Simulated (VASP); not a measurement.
VASP runs on HgPPt$_{5}$ (space group P4/mmm) share one base input (PBEsol GGA, plane waves, VASP's PBE PAW potentials (set 64)) and change the settings named in each case.

**POSCAR**
```
HgPPt5
1
    3.9390400000     0.0000000000     0.0000000000
    0.0000000000     3.9390400000     0.0000000000
    0.0000000000     0.0000000000     7.2098400000
Hg P Pt
1 1 5
Direct
  0.5000000000   0.5000000000   0.0000000000
  0.0000000000   0.0000000000   0.5000000000
  0.0000000000   0.5000000000   0.3030700000
  0.0000000000   0.5000000000   0.6969300000
  0.5000000000   0.0000000000   0.3030700000
  0.5000000000   0.0000000000   0.6969300000
  0.0000000000   0.0000000000   0.0000000000
```

**KPOINTS**
```
Automatic mesh
0
Gamma
6 6 3
0 0 0
```

### INCAR
```
SYSTEM = HgPPt5
PREC = Accurate
ENCUT = 300
EDIFF = 1E-6
NELM = 100
ALGO = Normal
LREAL = .FALSE.
LASPH = .TRUE.
ISMEAR = -1
SIGMA = 0.136
GGA = PS
LMAXMIX = 6
LWAVE = .FALSE.
LCHARG = .FALSE.
ISIF = 2
```

POTCAR, in this order: Hg P Pt (PBE.64 set). Program: vasp_std.

| change | E(σ→0) (eV/atom) | pressure (GPa) | largest force (eV/Å) | −TS (eV) |
|---|---|---|---|---|
| base run | -6.1102 | -4.86 | 0.035 | -0.1959 |
| GGA removed, POTCAR Hg P Pt (LDA.64 set) | -6.5914 | ? | ? | ? |
| GGA_COMPAT = .FALSE., LNONCOLLINEAR = .TRUE., LSORBIT = .TRUE., MAGMOM = 0.0 0.0 0.0 0.0 0.0 0.0 0.0 0.0 0.0 0.0 0.0 0.0 0.0 0.0 0.0 0.0 0.0 0.0 0.0 0.0 0.0, program vasp_ncl | -6.4010 | ? | ? | ? |
| KPOINTS 1×1×1 Γ-centred mesh | -4.7307 | 16.06 | 0.174 | -0.7033 |

**Question.** Some entries are withheld; supply them.

**Answer.** 
- GGA_COMPAT = .FALSE., LNONCOLLINEAR = .TRUE., LSORBIT = .TRUE., MAGMOM = 0.0 0.0 0.0 0.0 0.0 0.0 0.0 0.0 0.0 0.0 0.0 0.0 0.0 0.0 0.0 0.0 0.0 0.0 0.0 0.0 0.0, program vasp_ncl, pressure (GPa): -4.88
- GGA_COMPAT = .FALSE., LNONCOLLINEAR = .TRUE., LSORBIT = .TRUE., MAGMOM = 0.0 0.0 0.0 0.0 0.0 0.0 0.0 0.0 0.0 0.0 0.0 0.0 0.0 0.0 0.0 0.0 0.0 0.0 0.0 0.0 0.0, program vasp_ncl, largest force (eV/Å): 0.089
- GGA_COMPAT = .FALSE., LNONCOLLINEAR = .TRUE., LSORBIT = .TRUE., MAGMOM = 0.0 0.0 0.0 0.0 0.0 0.0 0.0 0.0 0.0 0.0 0.0 0.0 0.0 0.0 0.0 0.0 0.0 0.0 0.0 0.0 0.0, program vasp_ncl, −TS (eV): -0.1965
- GGA removed, POTCAR Hg P Pt (LDA.64 set), pressure (GPa): -8.61
- GGA removed, POTCAR Hg P Pt (LDA.64 set), largest force (eV/Å): 0.037
- GGA removed, POTCAR Hg P Pt (LDA.64 set), −TS (eV): -0.1948

Energies of different potentials or functionals have different zeros.  Unless said otherwise, spin-orbit coupling is left out, though it shifts the bands of the heavy elements here. At 300 eV the pressure can carry a Pulay error.

Left out are runs that ran out of time, are held back, or changed the cell or the kind of run, fixed moments of cells without a moment, rows past the twelfth, gaps on odd meshes, pressures of charged cells and columns that move by less than the noise.

The structure comes from a computed database's HgPPt5 entry (P4/mmm); how it stands against other phases isn't given here. The cell was not relaxed at this level.
